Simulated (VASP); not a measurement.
Consider the following.

```
CELL_PARAMETERS angstrom
      1.42489    -2.46797     0.00000
      1.42489     2.46797     0.00000
      0.00000     0.00000     4.54445
ATOMIC_POSITIONS crystal
  Ti 0.33333 0.66667 0.25000
  Ti 0.66667 0.33333 0.75000
```

Level of theory: LDA (Ceperley-Alder, Perdew-Zunger), VASP's LDA PAW potentials (set 64) (plane waves; VASP 6.6.1). Settings: 480 eV cut-off, 18×18×10 Γ-centred mesh, first-order Methfessel-Paxton smearing of 0.10 eV, potentials Ti_sv.

Each row applies one change to this cell, which was relaxed at other settings and keeps the small stress of the first row; at a fixed cut-off the stress holds a Pulay part, so it need not integrate to ΔE exactly. Stress is in GPa, positive when the cell is compressed.

| change | ΔE (meV/atom) | σxx | σyy | σzz | largest shear component, with its sign (GPa) | largest force (eV/Å) |
|---|---|---|---|---|---|---|
| none | 0.0 | 0.89 | 0.89 | 0.19 | 0.00 | 0.000 |
| atom 2 (Ti) moved by 0.020 Å along x | 0.1 | 0.88 | 0.88 | 0.19 | -0.23 | 0.025 |
| atom 2 (Ti) moved by -0.020 Å along x | 0.1 | 0.88 | 0.88 | 0.19 | 0.23 | 0.025 |
| atom 2 (Ti) moved by 0.040 Å along x | 0.5 | 0.88 | 0.85 | 0.19 | -0.45 | 0.049 |
| atom 2 (Ti) moved by -0.040 Å along x | 0.5 | 0.88 | 0.85 | 0.19 | 0.45 | 0.049 |
| atom 2 (Ti) moved by 0.070 Å along x | 1.5 | 0.87 | 0.78 | 0.19 | -0.79 | 0.084 |
| atom 2 (Ti) moved by -0.070 Å along x | 1.5 | 0.87 | 0.78 | 0.18 | 0.79 | 0.084 |
| atom 2 (Ti) moved by 0.100 Å along x | 3.1 | 0.84 | 0.67 | 0.18 | -1.10 | 0.118 |
| atom 2 (Ti) moved by -0.100 Å along x | 3.1 | 0.84 | 0.67 | 0.18 | 1.10 | 0.118 |
| atom 2 (Ti) moved by 0.140 Å along x | 5.9 | 0.79 | 0.47 | 0.19 | -1.51 | 0.158 |
| atom 2 (Ti) moved by -0.140 Å along x | 5.9 | 0.79 | 0.47 | 0.19 | 1.51 | 0.158 |
| atom 2 (Ti) moved by 0.180 Å along x | 9.5 | 0.70 | 0.22 | 0.17 | -1.90 | 0.193 |
| atom 2 (Ti) moved by -0.180 Å along x | 9.5 | 0.70 | 0.22 | 0.17 | 1.90 | 0.193 |

Failed runs are left out, and for metals the shear rows, which the mesh's noise covers.

The compound is Ti in the hcp structure.
